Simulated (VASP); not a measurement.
VASP ran on this input.

**INCAR**
```
SYSTEM = TiS2
PREC = Accurate
ENCUT = 400
EDIFF = 1E-6
NELM = 100
ALGO = Normal
LREAL = .FALSE.
LASPH = .TRUE.
ISMEAR = 1
SIGMA = 0.1
GGA = PE
LMAXMIX = 4
LWAVE = .FALSE.
LCHARG = .FALSE.
ISIF = 2
NBANDS = 10
```

### KPOINTS
```
Automatic mesh
0
Gamma
8 8 4
0 0 0
```

### POSCAR
```
TiS2
1
    1.7050000000    -2.9531470000     0.0000000000
    1.7050000000     2.9531470000     0.0000000000
    0.0000000000     0.0000000000     5.7000000000
Ti S
1 2
Direct
  0.0000000000   0.0000000000   0.0000000000
  0.3333330000   0.6666670000   0.2500000000
  0.6666670000   0.3333330000   0.7500000000
```

POTCAR, in this order: Ti_sv S (PBE.64 set). Program: vasp_std.

Q: Does this input run properly? What does VASP do?

A: There is a fault: NBANDS is too small to hold all electrons. VASP stops with an error: The number of bands is not sufficient to hold all electrons. I am sorry, but this calculation does not make sense. If you want to calculate only selected states, you need to set either EFERMI or EREF. EREF specifies around which energy states are supposed to be calculated. I found NBANDS = 10, NELECT = 24. ----> I REFUSE TO CONTINUE WITH THIS SICK JOB ... BYE!!! <----

**standard output**
```
 POSCAR found type information on POSCAR TiS
 POSCAR found :  2 types and       3 ions
 Reading from existing POTCAR
 Reading from existing POTCAR
 LDA part: xc-table for (Slater+PW92), standard interpolation

 -----------------------------------------------------------------------------
|                                                                             |
|     EEEEEEE  RRRRRR   RRRRRR   OOOOOOO  RRRRRR      ###     ###     ###     |
|     E        R     R  R     R  O     O  R     R     ###     ###     ###     |
|     E        R     R  R     R  O     O  R     R     ###     ###     ###     |
|     EEEEE    RRRRRR   RRRRRR   O     O  RRRRRR       #       #       #      |
|     E        R   R    R   R    O     O  R   R                               |
|     E        R    R   R    R   O     O  R    R      ###     ###     ###     |
|     EEEEEEE  R     R  R     R  OOOOOOO  R     R     ###     ###     ###     |
|                                                                             |
|     The number of bands is not sufficient to hold all electrons. I am       |
|     sorry, but this calculation does not make sense. If you want to         |
|     calculate only selected states, you need to set either EFERMI or        |
|     EREF. EREF specifies around which energy states are supposed to be      |
|     calculated.                                                             |
|     I found NBANDS = 10, NELECT = 24.                                       |
|                                                                             |
|       ---->  I REFUSE TO CONTINUE WITH THIS SICK JOB ... BYE!!! <----       |
|                                                                             |
 -----------------------------------------------------------------------------
```

To mend it, remove NBANDS.

The mended run (PBE GGA, plane waves, VASP's PBE PAW potentials (set 64)) converges, and its OSZICAR ends with
```
   1 F= -.19918082E+02 E0= -.19918297E+02  d E =0.645317E-03
```

The compound is TiS2 in the 1T layered structure. The cell was not relaxed at this level.
